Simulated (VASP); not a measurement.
All values below come from PBE GGA with spin-orbit coupling, VASP's PBE PAW potentials (set 64) (plane waves; VASP).

A VASP calculation is set up with these files.

### INCAR
```
# general
SYSTEM       =AlRu
PREC         =Accurate
ENCUT        =300
LREAL        =F
LASPH        =T

# electronic loop
EDIFF        =1E-6
NELM         =100
ALGO         =Normal
LMAXMIX      =4

# smearing
ISMEAR       =1
SIGMA        =0.272

# functional
GGA          =PE
GGA_COMPAT   =F

# spin
MAGMOM       =6*0.0
LSORBIT      =T
LNONCOLLINEAR=T

# ions
ISIF         =2

# output
LWAVE        =F
LCHARG       =F
LORBIT       =11
```

### POSCAR
```
AlRu
1
    2.9825000000     0.0000000000     0.0000000000
    0.0000000000     2.9825000000     0.0000000000
    0.0000000000     0.0000000000     2.9825000000
Al Ru
1 1
Direct
  0.0000000000   0.0000000000   0.0000000000
  0.5000000000   0.5000000000   0.5000000000
```

KPOINTS:
```
Automatic mesh
0
Gamma
9 9 9
0 0 0
```

POTCAR, in this order: Al Ru_pv (PBE.64 set). Program: vasp_ncl.

At this cut-off the stress carries a Pulay error, which pulls relaxed volumes low.

Problem. Estimate the energy per atom (σ→0), pressure, band gap (on the k-mesh).

Solution. 
```yaml
energy per atom (σ→0): -7.188 eV/atom
band gap (on the k-mesh): none (metal, semimetal or under 0.01 eV)
pressure: 4.17 GPa
```

OSZICAR:
```
...
DAV:   6    -0.144627346113E+02    0.60461E+00   -0.35855E+00  1768   0.217E+01    0.255E+00
DAV:   7    -0.143929507847E+02    0.69784E-01   -0.28915E-01  1800   0.636E+00    0.218E+00
DAV:   8    -0.143773173301E+02    0.15633E-01   -0.17623E-02  1864   0.139E+00    0.646E-01
DAV:   9    -0.143769197291E+02    0.39760E-03   -0.41579E-04  1936   0.160E-01    0.201E-01
DAV:  10    -0.143768749820E+02    0.44747E-04   -0.14157E-04  1896   0.132E-01    0.100E-01
DAV:  11    -0.143768714615E+02    0.35205E-05   -0.10511E-05  1992   0.388E-02    0.551E-03
DAV:  12    -0.143768709414E+02    0.52012E-06   -0.46671E-07  1064   0.765E-03
   1 F= -.14376871E+02 E0= -.14376300E+02  d E =-.171244E-02  mag=     0.0000    -0.0000     0.0000
```

The structure comes from a computed database's AlRu entry; how it stands against other phases isn't given here. The cell was not relaxed at this level. The run is one of a series of settings (GGA_COMPAT = .FALSE., LNONCOLLINEAR = .TRUE., LSORBIT = .TRUE., MAGMOM = 0.0 0.0 0.0 0.0 0.0 0.0, program vasp_ncl against the base run), some of them coarse on purpose.
